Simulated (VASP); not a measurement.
# BH₂Br: convergence, molecular dynamics at constant energy

BH₂Br, molecule in box, 4 atoms in the cell. PBE, molecular dynamics; PAW potentials B, Br, H (PBE set). VASP 6.6.1.

Wanted: spread of the conserved energy within 1 meV/atom.

Ensemble: NVE; Temperature set (K): 300; Hydrogen mass (amu): natural.

POSCAR:
```
BH2Br
1.0
   12.0000000000      0.0000000000      0.0000000000
    0.0000000000     11.0000000000      0.0000000000
    0.0000000000      0.0000000000     11.0000000000
B Br H
1 1 2
Direct
    0.4733041700      0.4915409100      0.4995136400
    0.6086375000      0.4562318200      0.5802136400
    0.3935291700      0.4331500000      0.5257500000
    0.4736708300      0.5706681800      0.4259681800
```

## Time step (fs)

| Time step (fs) | Spread of the conserved energy (meV/atom) | Time (s) |
|---|---|---|
| 3 | 7.3 | 68 |
| 2 | 1.7 | 70 |
| 1.5 | 0.8 | 82 |
| 1 | 0.3 | 90 |
| 0.75 | 0.2 | 92 |
| 0.5 | 0.1 | 186 |
| 0.25 (reference) | 0.0 | 256 |

## Question

The rows run from the loosest to the tightest. For each series: choose the loosest value from which every tighter one stays within the tolerance.

## Answer

- Time step (fs): 1.5

## All choices together

| Input | Spread of the conserved energy (meV/atom) | Time (s) |
|---|---|---|
| chosen settings | 0.8 | 82 |
| reference settings throughout | 0.0 | 256 |

The tolerance is met.

## The input

INCAR:
```
  GGA = PE
  PREC = Normal
  ENCUT = 320
  EDIFF = 1E-6
  NELMIN = 4
  NELM = 60
  ALGO = Normal
  LREAL = Auto
  LASPH = True
  ISMEAR = 0
  SIGMA = 0.05
  ISYM = 0
  LWAVE = False
  LCHARG = False
  IBRION = 0
  NSW = 27
  POTIM = 1.5
  TEBEG = 300
  MDALGO = 1
  ANDERSEN_PROB = 0.0
  ISIF = 0
  RANDOM_SEED = 234435 0 0
  NCORE = 4
```

KPOINTS:
```
k-points
0
Gamma
  1 1 1
```

Commands:
```
cat potpaw_PBE.64/B/POTCAR potpaw_PBE.64/Br/POTCAR potpaw_PBE.64/H/POTCAR > POTCAR
mpirun -np 4 vasp_gam > vasp.out
```

Limits: 40 fs of 4 atoms are too short for converged averages.

The chosen input took VASP 6.6.1 82 s on 4 cores (Intel Xeon Platinum 8488C (Sapphire Rapids)), a shared host.

## An input that fails: time step far too long

It runs to its end, but gives no usable result.

Changed tags against the starting input:
```
- NSW = 80
- POTIM = 0.5
+ NSW = 20
+ POTIM = 5
```
